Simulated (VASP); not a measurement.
Level of theory: vdW-DF2, VASP's PBE PAW potentials (set 64) (plane waves; VASP).

VASP input:

File POSCAR:
```
PtTe2
1.0
  2.1394835050  -3.7056937015   0.0000000000
  2.1394835050   3.7056937015   0.0000000000
  0.0000000000   0.0000000000   5.9693123840
Te Pt
2 1
Cart
  2.1394835050   1.2352337043   1.4638519467
  2.1394835050  -1.2352337043   4.5054604373
  0.0000000000   0.0000000000   0.0000000000
```

### KPOINTS
```
Automatic
0
gamma
 9 9 5
```

INCAR:
```
SYSTEM = PtTe2
PREC = Accurate; ENCUT = 520; LREAL = .FALSE.
LASPH = .TRUE.
EDIFF = 1E-7; NELM = 100; ALGO = Normal
LMAXMIX = 6
ISMEAR = 1; SIGMA = 0.1
GGA = ML; LUSE_VDW = .TRUE.; AGGAC = 0.0
ZAB_VDW = -1.8867
IBRION = 2; NSW = 30; ISIF = 4
EDIFFG = -0.01
LWAVE = .FALSE.; LCHARG = .FALSE.
```

POTCAR, in this order: Te Pt (PBE.64 set). Program: vasp_std.

Q: What will the output report for the number of irreducible k-points (NKPTS), largest plane-wave count, number of space-group operations, FFT grid (NGX, NGY, NGZ)?

A: 
```json
{
  "number of irreducible k-points (NKPTS)": "50",
  "largest_plane_wave_count": "2571",
  "number_of_space_group_operations": "12",
  "FFT grid (NGX, NGY, NGZ)": "32 × 32 × 48"
}
```

The compound is PtTe2 in the 1T layered structure. This cell is one point of a volume scan, at 1.06 of the reference volume. Symmetry was kept, so distortions that lower it aren't found.
